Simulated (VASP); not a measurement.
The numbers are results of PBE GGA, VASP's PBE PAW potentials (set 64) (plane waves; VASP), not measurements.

VASP ran on this input.

**INCAR**
```
# general
SYSTEM   =  BaF2
PREC     =  Accurate
ENCUT    =  600
LREAL    =  F
LASPH    =  T

# electronic loop
EDIFF    =  1E-7
NELM     =  100
ALGO     =  Normal
LMAXMIX  =  4

# smearing
ISMEAR   =  0
SIGMA    =  0.05

# functional
GGA      =  PE

# ions
ISIF     =  2

# output
LWAVE    =  F
LCHARG   =  F
```

**POSCAR**
```
BaF2
4.4910620
  0.0000000000   0.7071068192   0.7071068192
  0.7001057616   0.0070010576   0.7001057616
  0.7001057616   0.7001057616   0.0070010576
Ba F
1 2
Cartesian
  0.0000000000   0.0000000000   0.0000000000
  0.3500528808   0.3535534096   0.3535534096
  1.0501586424   1.0606602289   1.0606602289
```

**KPOINTS**
```
kpoints
0
G
6 6 6
0 0 0
```

POTCAR, in this order: Ba_sv F (PBE.64 set). Program: vasp_std.

Q: Estimate the energy per atom (σ→0).

A: 
- energy per atom (σ→0) = -5.710 eV/atom

File OSZICAR:
```
...
DAV:   9    -0.171280179658E+02   -0.90599E-02   -0.14428E-02  1856   0.891E-01    0.151E-01
DAV:  10    -0.171307100305E+02   -0.26921E-02   -0.39911E-03  1504   0.471E-01    0.437E-02
DAV:  11    -0.171307008875E+02    0.91430E-05   -0.41872E-04  2008   0.161E-01    0.213E-02
DAV:  12    -0.171307193815E+02   -0.18494E-04   -0.78618E-05  1472   0.674E-02    0.282E-03
DAV:  13    -0.171307198736E+02   -0.49205E-06   -0.17237E-06  2040   0.103E-02    0.223E-03
DAV:  14    -0.171307202882E+02   -0.41462E-06   -0.13549E-07  1344   0.330E-03    0.308E-04
DAV:  15    -0.171307203584E+02   -0.70206E-07   -0.36563E-08  1304   0.163E-03
   1 F= -.17130720E+02 E0= -.17130720E+02  d E =-.147228E-10
```

The compound is BaF2 in the fluorite structure. This cell was strained or had an atom moved on purpose.
